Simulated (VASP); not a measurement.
# AlCl2 under several levels and settings, part 2 of 4

How do the results for AlCl2 move with the method? The cell is generated by rule, not measured, and may not be a known phase.

VASP 6.6.1, plane waves and PAW; the level of theory is named at each step.

Still holding for the runs below: This run has no spin polarisation. Its electron count is odd, so without a moment it is a metal by construction. The k-mesh is coarse for a metal.

So far, pressure (GPa): step 2 (rough relaxation of the start cell) -0.0816.

### 3. Second relaxation

Level of this step: PBE; plane waves and PAW (Al, Cl); invented cell (VASP).

The basis stayed that of the start cell while the cell moved. A rerun from the cell reached resets it; the error of the finite cutoff stays. The mesh changes with the cell too.

Input file INCAR:

```
SYSTEM = AlCl2
PREC = Normal
ENCUT = 400
EDIFF = 1E-05
NELM = 60
ISMEAR = -1
SIGMA = 0.05
LREAL = .FALSE.
ALGO = Fast
GGA = PE
NBANDS = 14
LORBIT = 11
LWAVE = .FALSE.
LCHARG = .FALSE.
IBRION = 2
NSW = 40
ISIF = 3
EDIFFG = -0.04
```

Input file POSCAR:

```
AlCl2
1.0
   -2.6927323665      2.6927323665      3.8293346016
    2.6927323665     -2.6927323665      3.8293346016
    2.6927323665      2.6927323665     -3.8293346016
Al Cl
1 2
Direct
    0.5000000000      0.5000000000      0.0000000000
    0.7867909829      0.7867909829      0.0000000000
    0.2132090171      0.2132090171      0.0000000000
```

Input file KPOINTS:

```
Automatic mesh
0
Gamma
4 4 4
0 0 0
```

The projector-augmented-wave data sets are Al and Cl (PBE family, release 64).

Command:

```console
$ mpirun -np 1 vasp_std
```

What it wrote:

```text
[... set-up lines as in an earlier step ...]
 entering main loop
       N       E                     dE             d eps       ncg     rms          rms(c)
DAV:   1     0.888109448139E+02    0.88811E+02   -0.55238E+03   364   0.755E+02
DAV:   2    -0.470618774131E+00   -0.89282E+02   -0.82122E+02   526   0.161E+02
DAV:   3    -0.944415037250E+01   -0.89735E+01   -0.89275E+01   472   0.582E+01
DAV:   4    -0.956245935375E+01   -0.11831E+00   -0.11828E+00   472   0.830E+00
DAV:   5    -0.956507969487E+01   -0.26203E-02   -0.26203E-02   496   0.123E+00    0.919E+00
RMM:   6    -0.891909393157E+01    0.64599E+00   -0.88281E-01   364   0.450E+00    0.525E+00
RMM:   7    -0.884076337677E+01    0.78331E-01   -0.49414E-01   364   0.338E+00    0.188E+00
RMM:   8    -0.883876991852E+01    0.19935E-02   -0.89107E-02   364   0.182E+00    0.409E-01
RMM:   9    -0.883498565236E+01    0.37843E-02   -0.13007E-02   364   0.672E-01    0.141E-01
RMM:  10    -0.883562923460E+01   -0.64358E-03   -0.27277E-03   364   0.315E-01    0.847E-02
RMM:  11    -0.883563393824E+01   -0.47036E-05   -0.51417E-04   364   0.152E-01    0.208E-02
RMM:  12    -0.883567447861E+01   -0.40540E-04   -0.11712E-04   364   0.775E-02    0.151E-02
RMM:  13    -0.883568309142E+01   -0.86128E-05   -0.56479E-05   321   0.437E-02
   1 F= -.88356831E+01 E0= -.88231579E+01  d E =-.883568E+01
 curvature:   0.00 expect dE= 0.000E+00 dE for cont linesearch  0.000E+00
 trial: gam= 0.00000 g(F)=  0.198E-05 g(S)=  0.914E-03 ort = 0.000E+00 (trialstep = 0.100E+01)
 search vector abs. value=  0.916E-03
 bond charge predicted
       N       E                     dE             d eps       ncg     rms          rms(c)
DAV:   1    -0.884002288874E+01   -0.43484E-02   -0.81883E-02   466   0.179E+00    0.315E-01
RMM:   2    -0.883709124775E+01    0.29316E-02   -0.46337E-03   364   0.396E-01    0.108E-01
RMM:   3    -0.883666585766E+01    0.42539E-03   -0.22068E-03   364   0.267E-01    0.719E-02
RMM:   4    -0.883662332040E+01    0.42537E-04   -0.14451E-04   364   0.890E-02    0.250E-02
RMM:   5    -0.883661745509E+01    0.58653E-05   -0.68606E-05   349   0.544E-02
   2 F= -.88366175E+01 E0= -.88241023E+01  d E =-.934364E-03
[... from here on, the cycles between the ionic steps are left out ...]
   3 F= -.88389508E+01 E0= -.88264711E+01  d E =-.326772E-02
   4 F= -.88417389E+01 E0= -.88293530E+01  d E =-.605576E-02
   5 F= -.88409748E+01 E0= -.88288390E+01  d E =-.529172E-02
   6 F= -.88423197E+01 E0= -.88300545E+01  d E =-.663660E-02
   7 F= -.88427909E+01 E0= -.88305462E+01  d E =-.471177E-03
   8 F= -.88436042E+01 E0= -.88314309E+01  d E =-.128455E-02
   9 F= -.88436460E+01 E0= -.88314802E+01  d E =-.132627E-02
 curvature:  -1.60 expect dE=-0.402E-03 dE for cont linesearch -0.913E-04
 ZBRENT: increasing intervall
 opt :   0.5632  next Energy=    -8.843854 (dE=-0.153E-02)
 bond charge predicted
       N       E                     dE             d eps       ncg     rms          rms(c)
DAV:   1    -0.884498176164E+01   -0.13309E-02   -0.23978E-02   376   0.982E-01    0.207E-01
RMM:   2    -0.884379240493E+01    0.11894E-02   -0.22283E-03   364   0.258E-01    0.569E-02
RMM:   3    -0.884369594301E+01    0.96462E-04   -0.67882E-04   364   0.146E-01    0.461E-02
RMM:   4    -0.884368100889E+01    0.14934E-04   -0.45572E-05   347   0.497E-02    0.149E-02
RMM:   5    -0.884367903423E+01    0.19747E-05   -0.21456E-05   239   0.296E-02
  10 F= -.88436790E+01 E0= -.88315336E+01  d E =-.135934E-02
 curvature:  -3.66 expect dE=-0.987E-04 dE for cont linesearch -0.689E-06
 trial: gam=-0.04600 g(F)=  0.210E-05 g(S)=  0.249E-04 ort =-0.804E-04 (trialstep = 0.198E+00)
 search vector abs. value=  0.107E-03
 reached required accuracy - stopping structural energy minimisation
```

The job ended after 28 s (1 MPI rank of AMD EPYC 9R14 (Zen 4), shared host; peak memory 0.12 GiB).

From OUTCAR (step 3):

```text
  LATTYP: Found a body centered tetragonal cell.
 ALAT       =     5.3854647330
 C/A-ratio  =     1.4220999641

The static configuration has the point symmetry D_4h.

 Found     13 irreducible k-points:

   k-points           NKPTS =     13   k-points in BZ     NKDIM =     13   number of bands    NBANDS=     14

   dimension x,y,z NGX =    28 NGY =   28 NGZ =   28
   dimension x,y,z NGXF=    56 NGYF=   56 NGZF=   56

   ENCUT  =  400.0 eV  29.40 Ry    5.42 a.u.   8.81  8.81  8.81*2*pi/ulx,y,z

   NELECT =      17.0000    total number of electrons

 E-fermi :   0.5573

 k-point     1 :       0.0000    0.0000    0.0000
  band No.  band energies     occupation
    ...
      5      -3.4652      2.00000
      6      -3.4652      2.00000
      7      -3.1224      2.00000
      8      -3.1224      2.00000
      9      -0.5521      2.00000
     10       2.2191      0.00000
     11       2.2191      0.00000
     12       5.0773      0.00000
     13       6.4755      0.00000
     14       7.0012      0.00000

 k-point     2 :       0.2500    0.0000    0.0000
  band No.  band energies     occupation
    ...
      5      -3.4777      2.00000
      6      -3.4538      2.00000
      7      -3.2619      2.00000
      8      -3.2100      2.00000
      9       0.1301      1.99961
     10       2.2307      0.00000
     11       2.5153      0.00000
     12       5.5849      0.00000
     13       6.4672      0.00000
     14       6.8051      0.00000

  Total       -0.0089433     -0.0089433      0.0372246      0.0000000      0.0000000      0.0000000
  in kB       -0.1166577     -0.1166577      0.4855619      0.0000000      0.0000000      0.0000000
  external PRESSURE =       0.0840822 kB  Pullay stress =       0.0000000 kB

  energy-cutoff  :      400.00
  volume of cell :      122.83
      direct lattice vectors                 reciprocal lattice vectors
    -2.834710564  2.834710564  3.821370207     0.000000000  0.176384851  0.130843120
     2.834710564 -2.834710564  3.821370207     0.176384851  0.000000000  0.130843120
     2.834710564  2.834710564 -3.821370207     0.176384851  0.176384851  0.000000000

 POSITION                                       TOTAL-FORCE (eV/Angst)
 -----------------------------------------------------------------------------------
      0.00000      0.00000      3.82137        -0.000000     -0.000000      0.000000
      0.00000      0.00000      6.01158         0.000000      0.000000     -0.004661
      2.83471      2.83471     -2.19021         0.000000      0.000000      0.004661
 -----------------------------------------------------------------------------------
    total drift:                                0.000000      0.000000     -0.000000

  FREE ENERGIE OF THE ION-ELECTRON SYSTEM (eV)
  ---------------------------------------------------
  free  energy   TOTEN  =        -8.8436790342 eV

  energy  without entropy=       -8.8193881625  energy(sigma->0) =       -8.83153360

 total charge
# of ion       s       p       d       tot
------------------------------------------
    1        0.505   0.207   0.000   0.712
    2        1.616   3.491   0.000   5.106
    3        1.616   3.491   0.000   5.106
--------------------------------------------------
tot          3.736   7.188   0.000  10.924

[... 2 parts as in an earlier step ...]

[... 7 further parts left out ...]
```

CONTCAR:

```
AlCl2
   1.00000000000000
    -2.8347105644224482    2.8347105644224482    3.8213702069370301
     2.8347105644224482   -2.8347105644224482    3.8213702069370301
     2.8347105644224482    2.8347105644224482   -3.8213702069370301
  Al              Cl
     1     2
Direct
     0.5000000000000000    0.5000000000000000    0.0000000000000000
     0.7865735094843376    0.7865735094843376    0.0000000000000000
     0.2134264905156625    0.2134264905156625    1.0000000000000000
```

Relaxation path:

| step | energy less that of the first step (eV) | largest force (eV/Å) | pressure (GPa) | volume (Å³) |
| --- | --- | --- | --- | --- |
| 1 | 0.0000 | 0.0045 | 0.15 | 111.06 |
| 2 | -0.0009 | 0.0015 | 0.17 | 111.62 |
| 3 | -0.0033 | 0.0194 | 0.19 | 113.32 |
| 4 | -0.0061 | 0.0506 | 0.23 | 116.73 |
| 5 | -0.0053 | 0.1288 | 0.32 | 123.69 |
| 6 | -0.0066 | 0.0940 | 0.24 | 120.23 |
| 7 | -0.0071 | 0.0705 | 0.21 | 120.72 |
| 8 | -0.0079 | 0.0199 | 0.04 | 122.20 |
| 9 | -0.0080 | 0.0093 | 0.07 | 122.41 |
| 10 | -0.0080 | 0.0047 | 0.01 | 122.83 |

```
conventional cell, symmetrised  before  after   change
                         a (Å)   5.385  5.669   +5.3 %
                         b (Å)   5.385  5.669   +5.3 %
                         c (Å)   7.659  7.643   -0.2 %
              volume (Å³/atom)   37.02  40.94  +10.6 %
```

The relaxed structure:

```cif
data_structure
_symmetry_space_group_name_H-M 'P 1'
_symmetry_Int_Tables_number 1
_cell_length_a 5.5384
_cell_length_b 5.5384
_cell_length_c 5.5384
_cell_angle_alpha 118.429
_cell_angle_beta 118.429
_cell_angle_gamma 92.744
_cell_volume 122.83
loop_
_atom_site_label
_atom_site_type_symbol
_atom_site_fract_x
_atom_site_fract_y
_atom_site_fract_z
_atom_site_occupancy
Al1 Al 0.50000 0.50000 0.00000 1
Cl2 Cl 0.78657 0.78657 0.00000 1
Cl3 Cl 0.21343 0.21343 0.00000 1
```

This step gave:

```
irreducible k-points            : 13
free energy (TOTEN)             : -8.844 eV
energy at zero smearing         : -8.832 eV
Fermi energy                    : 0.5573 eV
pressure                        : 0.008408 GPa
SCF cycles over all ionic steps : 70
```

It ends with a largest force of 0.005 eV/Å and a pressure of 0.01 GPa.

### 4. Reference run

A single point gives energy, forces and stress at these settings.

Input file INCAR:

```
SYSTEM = AlCl2
PREC = Accurate
ENCUT = 400
EDIFF = 1E-06
NELM = 100
ISMEAR = -1
SIGMA = 0.05
LREAL = .FALSE.
ALGO = Normal
GGA = PE
NBANDS = 14
LORBIT = 11
LWAVE = .FALSE.
LCHARG = .FALSE.
ISIF = 2
```

Input file POSCAR:

```
AlCl2
1.0
   -2.8347105644      2.8347105644      3.8213702069
    2.8347105644     -2.8347105644      3.8213702069
    2.8347105644      2.8347105644     -3.8213702069
Al Cl
1 2
Direct
    0.5000000000      0.5000000000      0.0000000000
    0.7865735095      0.7865735095      0.0000000000
    0.2134264905      0.2134264905      0.0000000000
```

Input file KPOINTS:

```
Automatic mesh
0
Gamma
5 5 5
0 0 0
```

Command:

```console
$ mpirun -np 1 vasp_std
```

What it wrote:

```text
[... set-up lines as in an earlier step ...]
 entering main loop
       N       E                     dE             d eps       ncg     rms          rms(c)
DAV:   1     0.882442292224E+02    0.88244E+02   -0.53845E+03   504   0.748E+02
DAV:   2    -0.412032843135E+00   -0.88656E+02   -0.82975E+02   736   0.156E+02
DAV:   3    -0.945141377071E+01   -0.90394E+01   -0.89982E+01   600   0.567E+01
DAV:   4    -0.957770213359E+01   -0.12629E+00   -0.12624E+00   648   0.843E+00
DAV:   5    -0.958049662797E+01   -0.27945E-02   -0.27944E-02   696   0.124E+00    0.923E+00
DAV:   6    -0.893496600667E+01    0.64553E+00   -0.94619E-01   588   0.547E+00    0.545E+00
DAV:   7    -0.885075399271E+01    0.84212E-01   -0.25409E-01   600   0.282E+00    0.172E+00
DAV:   8    -0.884771475765E+01    0.30392E-02   -0.28844E-02   606   0.103E+00    0.352E-01
DAV:   9    -0.884800090148E+01   -0.28614E-03   -0.31470E-03   594   0.346E-01    0.128E-01
DAV:  10    -0.884853741956E+01   -0.53652E-03   -0.68809E-04   564   0.165E-01    0.389E-02
DAV:  11    -0.884872911473E+01   -0.19170E-03   -0.21072E-04   624   0.813E-02    0.343E-02
DAV:  12    -0.884876860895E+01   -0.39494E-04   -0.36591E-05   606   0.381E-02    0.992E-03
DAV:  13    -0.884877459802E+01   -0.59891E-05   -0.90362E-06   636   0.191E-02    0.588E-03
DAV:  14    -0.884877541086E+01   -0.81284E-06   -0.10597E-06   486   0.628E-03
   1 F= -.88487754E+01 E0= -.88387967E+01  d E =-.199574E-01
```

Elapsed: 15 s, on 1 MPI rank; peak memory 0.17 GiB.

From OUTCAR (step 4):

```text
  LATTYP: Found a body centered tetragonal cell.
 ALAT       =     5.6694211288
 C/A-ratio  =     1.3480636277

The static configuration has the point symmetry D_4h.

 Found     18 irreducible k-points:

   dimension x,y,z NGX =    36 NGY =   36 NGZ =   36
   dimension x,y,z NGXF=    72 NGYF=   72 NGZF=   72

   ENCUT  =  400.0 eV  29.40 Ry    5.42 a.u.   9.03  9.03  9.03*2*pi/ulx,y,z

   NELECT =      17.0000    total number of electrons

 E-fermi :   0.5453

 k-point     1 :       0.0000    0.0000    0.0000
  band No.  band energies     occupation
    ...
      5      -3.4669      2.00000
      6      -3.4669      2.00000
      7      -3.1242      2.00000
      8      -3.1242      2.00000
      9      -0.5532      2.00000
     10       2.2184      0.00000
     11       2.2184      0.00000
     12       5.0767      0.00000
     13       6.4742      0.00000
     14       6.9484      0.00000

 k-point     2 :       0.2000    0.0000   -0.0000
  band No.  band energies     occupation
    ...
      5      -3.4768      2.00000
      6      -3.4611      2.00000
      7      -3.2225      2.00000
      8      -3.1829      2.00000
      9      -0.0826      1.99999
     10       2.2243      0.00000
     11       2.4184      0.00000
     12       5.4308      0.00000
     13       6.4448      0.00000
     14       6.7034      0.00000

  Total       -0.0230021     -0.0230021      0.0072316      0.0000000     -0.0000000      0.0000000
  in kB       -0.3000415     -0.3000415      0.0943297      0.0000000     -0.0000000      0.0000000
  external PRESSURE =      -0.1685844 kB  Pullay stress =       0.0000000 kB

 POSITION                                       TOTAL-FORCE (eV/Angst)
 -----------------------------------------------------------------------------------
      0.00000      0.00000      3.82137         0.000000      0.000000     -0.000000
      0.00000      0.00000      6.01158        -0.000000     -0.000000      0.001937
      0.00000      0.00000      1.63116         0.000000      0.000000     -0.001937
 -----------------------------------------------------------------------------------
    total drift:                                0.000000      0.000000     -0.000000

  FREE ENERGIE OF THE ION-ELECTRON SYSTEM (eV)
  ---------------------------------------------------
  free  energy   TOTEN  =        -8.8487754109 eV

  energy  without entropy=       -8.8288180449  energy(sigma->0) =       -8.83879673

 total charge
# of ion       s       p       d       tot
------------------------------------------
    1        0.505   0.207   0.000   0.711
    2        1.616   3.491   0.000   5.107
    3        1.616   3.491   0.000   5.107
--------------------------------------------------
tot          3.737   7.189   0.000  10.926

[... 3 parts as in an earlier step ...]

[... 7 further parts left out ...]
```

Numbers from this step:

* SCF cycles: 14
* irreducible k-points: 18
* free energy (TOTEN): -8.849 eV
* energy at zero smearing: -8.839 eV
* Fermi energy: 0.5453 eV
* pressure: -0.01686 GPa

The pressure is -0.02 GPa and the largest force 0.002 eV/Å.

(Part 2 of 4 ends here.)

[Lines on the potential files, build, host, timing and source positions are cut from VASP's logs without a mark.]

[Logs are printed without paths, hosts, clocks, repeated set-up lines and the standing remarks that a program may print on its own settings, such as how far it seeks lower states.]

[Hosts, paths, dates, database ids (printed as entryN), source tags and the programs' standing remarks are cut or masked in the printed files.]

[A measured line is paired with the nearest computed mode of its activity, which favours agreement.]

[In band tables of VASP the shares of atoms and orbitals are scaled to a sum of 1 inside the atoms' spheres.]
